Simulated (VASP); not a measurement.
Write the native input for VASP 6.6.1 that does the following.

```
Task                   : single point
Functional             : LDA
Potentials or basis    : VASP PAW LDA potentials, release 64 (S, F, Cu)
Cutoff                 : 520 eV
k mesh                 : 4 × 4 × 4
Occupations            : gaussian, width 0.05 eV
Spin                   : no spin polarisation
Dipole correction      : no
Further INCAR settings : ALGO = Fast; EDIFF = 1e-06; NBANDS = 31
```

The structure of Cu3SF lies in POSCAR:

```
Cu3SF
1.0
    4.2000000000      0.0000000000      0.0000000000
    0.0000000000      4.2000000000      0.0000000000
    0.0000000000      0.0000000000      4.2000000000
S F Cu
1 1 3
Direct
    0.0000000000      0.0000000000      0.0000000000
    0.5000000000      0.5000000000      0.5000000000
    0.5000000000      0.5000000000      0.0000000000
    0.5000000000      0.0000000000      0.5000000000
    0.0000000000      0.5000000000      0.5000000000
```

The cell comes from a database or a generator and needn't be the stable form of this composition.

These files were run (other wordings do the same):

INCAR

```
SYSTEM = Cu3SF
PREC = Accurate
ENCUT = 520
EDIFF = 1E-6
ISMEAR = 0
SIGMA = 0.05
LREAL = .False.
LASPH = .True.
NELM = 100
ALGO = Fast
ISIF = 2
LWAVE = .False.
LCHARG = .False.
NBANDS = 31
```

KPOINTS

```
Automatic mesh
0
Gamma
  4 4 4
  0 0 0
```

Potentials or basis: VASP PAW LDA potentials, release 64 (S, F, Cu).

Run with:

```bash
$ cat potpaw_LDA.64/S/POTCAR potpaw_LDA.64/F/POTCAR potpaw_LDA.64/Cu/POTCAR > POTCAR
$ mpirun -np 1 vasp_std > vasp.out
```

Results of the run:

- Pressure: -11.2 GPa
- Band gap on the k mesh: none (metal or under the smearing width)

Caveat: the k mesh is coarse (spacing up to 0.37 Å⁻¹), so the values aren't converged; the run has no spin polarisation; semilocal functionals often make such compounds metallic where correlation or magnetic order opens a gap, which also shifts bond lengths.

It took 13 s on 1 thread of Intel(R) Xeon(R) Platinum 8559C (Emerald Rapids) (shared host), peak memory 0.15 GiB.
